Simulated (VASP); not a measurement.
Method: PBE GGA with D3 dispersion (zero damping), VASP's PBE PAW potentials (set 64) (plane waves; VASP).

VASP input:

**POSCAR**
```
NbN
1
    0.0000000000     2.1950000000     2.1950000000
    2.1950000000     0.0000000000     2.1950000000
    2.1950000000     2.1950000000     0.0000000000
Nb N
1 1
Direct
  0.0000000000   0.0000000000   0.0000000000
  0.5000000000   0.5000000000   0.5000000000
```

KPOINTS:
```
Automatic mesh
0
Gamma
13 13 13
0 0 0
```

**INCAR**
```
# general
SYSTEM   =  NbN
PREC     =  Accurate
ENCUT    =  520
LREAL    =  .False.
LASPH    =  .True.

# electronic loop
EDIFF    =  1E-6
NELM     =  100
ALGO     =  Normal
LMAXMIX  =  4

# smearing
ISMEAR   =  1
SIGMA    =  0.1

# functional
GGA      =  PE
IVDW     =  11

# ions
IBRION   =  2
NSW      =  60
ISIF     =  3
EDIFFG   =  -0.01

# output
LWAVE    =  .False.
LCHARG   =  .False.
```

POTCAR, in this order: Nb_sv N (PBE.64 set). Program: vasp_std.

What VASP printed:

### OSZICAR
```
       N       E                     dE             d eps       ncg     rms          rms(c)
DAV:   1     0.166740363200E+03    0.16674E+03   -0.10514E+04  2184   0.146E+03
DAV:   2    -0.142646138281E+02   -0.18100E+03   -0.17456E+03  2539   0.502E+02
DAV:   3    -0.234368352441E+02   -0.91722E+01   -0.86853E+01  3107   0.959E+01
DAV:   4    -0.239620832334E+02   -0.52525E+00   -0.52380E+00  3239   0.226E+01
DAV:   5    -0.239798794193E+02   -0.17796E-01   -0.17787E-01  3253   0.326E+00    0.129E+01
DAV:   6    -0.206835818542E+02    0.32963E+01   -0.15716E+01  3517   0.385E+01    0.459E+00
DAV:   7    -0.205475066711E+02    0.13608E+00   -0.81872E-01  3111   0.101E+01    0.277E+00
DAV:   8    -0.205361604426E+02    0.11346E-01   -0.17962E-01  2997   0.464E+00    0.854E-01
DAV:   9    -0.205324139636E+02    0.37465E-02   -0.35085E-02  3015   0.193E+00    0.457E-01
DAV:  10    -0.205326177320E+02   -0.20377E-03   -0.21504E-03  3239   0.598E-01    0.164E-01
DAV:  11    -0.205325034201E+02    0.11431E-03   -0.72796E-04  2791   0.273E-01    0.395E-02
DAV:  12    -0.205325016870E+02    0.17330E-05   -0.41151E-05  2946   0.780E-02    0.846E-03
DAV:  13    -0.205325019409E+02   -0.25386E-06   -0.24353E-06  2297   0.229E-02
   1 F= -.21254670E+02 E0= -.21254875E+02  d E =-.212547E+02
       N       E                     dE             d eps       ncg     rms          rms(c)
DAV:   1    -0.205311349107E+02    0.13668E-02   -0.13817E-01  2279   0.551E+00    0.505E-01
DAV:   2    -0.205278617512E+02    0.32732E-02   -0.96154E-03  2735   0.143E+00    0.189E-01
DAV:   3    -0.205271542629E+02    0.70749E-03   -0.39339E-03  3796   0.656E-01    0.799E-02
DAV:   4    -0.205272233861E+02   -0.69123E-04   -0.10491E-04  2873   0.105E-01    0.466E-02
DAV:   5    -0.205272977946E+02   -0.74408E-04   -0.16513E-04  3822   0.701E-02    0.147E-02
DAV:   6    -0.205273012885E+02   -0.34939E-05   -0.55862E-06  2619   0.330E-02    0.972E-03
DAV:   7    -0.205273034155E+02   -0.21270E-05   -0.17353E-06  2093   0.108E-02    0.144E-03
DAV:   8    -0.205273033820E+02    0.33466E-07   -0.34274E-07  1192   0.681E-03
   2 F= -.21254408E+02 E0= -.21254608E+02  d E =0.262020E-03
       N       E                     dE             d eps       ncg     rms          rms(c)
DAV:   1    -0.205329062811E+02   -0.56029E-02   -0.66477E-02  2279   0.382E+00    0.346E-01
DAV:   2    -0.205313508052E+02    0.15555E-02   -0.46876E-03  2735   0.996E-01    0.132E-01
DAV:   3    -0.205310068569E+02    0.34395E-03   -0.18817E-03  3839   0.454E-01    0.544E-02
DAV:   4    -0.205310327108E+02   -0.25854E-04   -0.51069E-05  2915   0.726E-02    0.320E-02
DAV:   5    -0.205310552474E+02   -0.22537E-04   -0.67154E-05  3838   0.436E-02    0.107E-02
DAV:   6    -0.205310564609E+02   -0.12136E-05   -0.33609E-06  2306   0.281E-02    0.715E-03
DAV:   7    -0.205310556025E+02    0.85845E-06   -0.18568E-06  2163   0.972E-03
   3 F= -.21254731E+02 E0= -.21254935E+02  d E =-.612089E-04
```

OUTCAR:
```
------------------------ aborting loop because EDIFF is reached ----------------------------------------
 Edisp (eV)   -0.72368
  FORCE on cell =-STRESS in cart. coord.  units (eV):
  Direction    XX          YY          ZZ          XY          YZ          ZX
  --------------------------------------------------------------------------------------
  Total       0.00147     0.00147     0.00147     0.00000     0.00000     0.00000
  in kB       0.11183     0.11183     0.11183     0.00000     0.00000     0.00000
  external pressure =        0.11 kB  Pullay stress =        0.00 kB
  volume of cell :       21.12
      direct lattice vectors                 reciprocal lattice vectors
    -0.000000000  2.193756642  2.193756642    -0.227919538  0.227919538  0.227919538
     2.193756642  0.000000000  2.193756642     0.227919538 -0.227919538  0.227919538
     2.193756642  2.193756642  0.000000000     0.227919538  0.227919538 -0.227919538
  FREE ENERGIE OF THE ION-ELECTRON SYSTEM (eV)
  ---------------------------------------------------
  free  energy   TOTEN  =       -21.2547309184 eV

  energy  without entropy=      -21.2553421305  energy(sigma->0) =      -21.25493466

 reached required accuracy - stopping structural energy minimisation
```
(Selected blocks of OUTCAR.)

CONTCAR:
```
NbN
   1.00000000000000
    -0.0000000000000000    2.1937566422687240    2.1937566422687240
     2.1937566422687240    0.0000000000000000    2.1937566422687240
     2.1937566422687240    2.1937566422687240    0.0000000000000000
  Nb              N
     1     1
Direct
     0.0000000000000000    0.0000000000000000    0.0000000000000000
     0.5000000000000000    0.5000000000000000    0.5000000000000000
```

The compound is NbN in the rock salt structure, the cubic δ form, which competes with hexagonal ones. This run relaxes it. Symmetry was kept, so distortions that lower it aren't found. VASP warned that the highest band is occupied, so more bands are needed.
